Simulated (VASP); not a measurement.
OSZICAR of a VASP run on NiO (rock salt, ferromagnetic order in the four-atom cell of the AFM-II order):

**OSZICAR**
```
       N       E                     dE             d eps       ncg     rms          rms(c)
DAV:   1     0.253901253100E+03    0.25390E+03   -0.15892E+04  5832   0.189E+03
DAV:   2     0.533354273589E-01   -0.25385E+03   -0.23389E+03  5954   0.380E+02
DAV:   3    -0.271678349730E+02   -0.27221E+02   -0.26097E+02  6920   0.140E+02
DAV:   4    -0.278213294598E+02   -0.65349E+00   -0.65146E+00  6272   0.236E+01
DAV:   5    -0.278364236323E+02   -0.15094E-01   -0.15090E-01  7320   0.329E+00    0.202E+01
DAV:   6    -0.259683822424E+02    0.18680E+01   -0.46848E+01  7912   0.109E+02    0.290E+01
DAV:   7    -0.227354025105E+02    0.32330E+01   -0.12299E+01  7378   0.874E+01    0.859E+00
DAV:   8    -0.229776180207E+02   -0.24222E+00   -0.20453E+00  6772   0.140E+01    0.632E+00
DAV:   9    -0.229188947596E+02    0.58723E-01   -0.30633E-01  9082   0.101E+01    0.226E+00
DAV:  10    -0.229461800536E+02   -0.27285E-01   -0.96199E-02  7230   0.286E+00    0.153E+00
DAV:  11    -0.229402348895E+02    0.59452E-02   -0.17035E-02  8924   0.314E+00    0.545E-01
DAV:  12    -0.229400496953E+02    0.18519E-03   -0.15372E-02  8796   0.181E+00    0.120E-01
DAV:  13    -0.229400232814E+02    0.26414E-04   -0.11855E-03  6864   0.391E-01    0.652E-02
DAV:  14    -0.229400225139E+02    0.76752E-06   -0.25982E-04  7390   0.206E-01    0.251E-02
DAV:  15    -0.229400273397E+02   -0.48258E-05   -0.17520E-05  8038   0.735E-02    0.275E-02
DAV:  16    -0.229400286803E+02   -0.13406E-05   -0.10247E-05  6476   0.688E-02    0.116E-02
DAV:  17    -0.229400277478E+02    0.93248E-06   -0.30176E-06  4914   0.356E-02
   1 F= -.22940028E+02 E0= -.22938943E+02  d E =-.217034E-02  mag=     3.7021
```

Which electronic solver shows in the log?

It is blocked Davidson (ALGO = Normal, or the opening steps of other solvers). The INCAR had ALGO = Normal.

How was spin treated?

Collinear spin (ISPIN = 2): the summary line carries one mag value, 3.70 μB in the cell.

Can the final energy be trusted as converged?

Self-consistency was reached. It stopped with EDIFF = 1E-6, NELM = 100 (PBE GGA, plane waves, VASP's PBE PAW potentials (set 64)). The moments were started parallel, and other spin orders were not tried in this run.

The compound is rock-salt NiO. The run ended ferromagnetic, with both Ni moments parallel, whereas the ground state of NiO is antiferromagnetic (AFM-II). The cell was not relaxed at this level. The k-mesh is coarse (spacing up to 0.31 per Å, 2π included), so the numbers may not be converged in it. The run is one of a series of settings (MAGMOM = 2.0 2.0 0.0 0.0 against the base run), some of them coarse on purpose.
